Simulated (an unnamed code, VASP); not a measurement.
Two plane-wave programs on ZnIF

Contents of INCAR:

```
SYSTEM = ZnIF
PREC = Accurate
ENCUT = 520
EDIFF = 1E-6
ISMEAR = 0
SIGMA = 0.01
LREAL = .False.
LASPH = .True.
NELM = 80
ALGO = Normal
ISIF = 2
LWAVE = .False.
LCHARG = .False.
LDIPOL = .True.
IDIPOL = 3
DIPOL = 0.5 0.5 0.312
NBANDS = 20
```

File KPOINTS:

```
regular mesh
0
Gamma
  12 12 1
  0 0 0
```

File POSCAR:

```
ZnIF
1.0
    3.7164122115      0.0000000000      0.0000000000
   -1.8582061058      3.2185073861      0.0000000000
    0.0000000000      0.0000000000     28.8618571336
Zn F I
1 1 1
Direct
    0.0000000000      0.0000000000      0.3219481122
    0.3333333333      0.6666666667      0.3496991472
    0.6666666667      0.3333333333      0.2638434774
```

Input for the unnamed code:

```yaml
crystal:
  lattice:
    - [3.7164122115, 0.0, 0.0]
    - [-1.8582061058, 3.2185073861, 0.0]
    - [0.0, 0.0, 28.8618571336]
  atoms:
    - { symbol: Zn, position: [0.0, 0.0, 0.3219481122] }
    - { symbol: F, position: [0.3333333333, 0.6666666667, 0.3496991472] }
    - { symbol: I, position: [0.6666666667, 0.3333333333, 0.2638434774] }
  periodic: [true, true, false]
kpoints:
  mp_grid: { grid: [12, 12, 1] }
  band_path:
    path: [[0.0, 0.0, 0.0], [0.5, 0.0, 0.0], [0.3333333333, 0.3333333333, 0.0]]
    npoints: 1
hamiltonian:
  xc: lda
scf:
  occupations: { method: fixed }
  n_extra_bands: 4
output:
  forces: true
  stress: true
  eigenvalues: true
```

Alike in both runs: task single point; functional LDA; k mesh 12 × 12 × 1; no spin polarisation.

|  | VASP | unnamed code |
| --- | --- | --- |
| version | VASP 6.6.1 | unnamed code |
| potentials or method | VASP PAW LDA potentials, release 64 (Zn, F, I) | plane waves, PAW |
| plane-wave cutoff (eV) | 520 | 420 |
| occupations | gaussian, width 0.01 eV | fixed |
| valence electrons in the cell | 26 | 36 |

VASP gave:

| Quantity | Value |
| --- | --- |
| gap on the k mesh at the Fermi level (eV) | 1.18 |
| rms of the force components (eV/Å) | 0.165 |

**Question.** Estimate the unnamed code's values.

**Answer.** gap on the k mesh at the Fermi level (eV): 1.20; rms of the force components (eV/Å): 0.175.

Atom by atom the forces differ by 0.011 eV/Å (rms over components). The two sets of potentials don't hold the same shells in valence.

Caveats: spin-orbit coupling is left out, which moves the levels of the heavy elements. A hybrid or GW would open this gap; LDA tends to underestimate it.

Time and hardware:

|  | unnamed code | VASP |
| --- | --- | --- |
| wall time | 4.8 s | not given |
| run on | 4 threads | 1 core |
| processor | Arm Neoverse V2 | Intel Xeon 6975P-C (Granite Rapids) |
| launch command | `dft run input.yaml --threads 4 --pin off --max-ram 5529MiB --backend cpu --events-out ev --progress --plain --runs-dir out` | `mpirun -np 1 vasp_std > vasp.out` |

Each run was timed once on a shared host, so it is rough. A run may also have computed things that aren't shown. The unnamed code was a development build. These times show the scale of the cost.
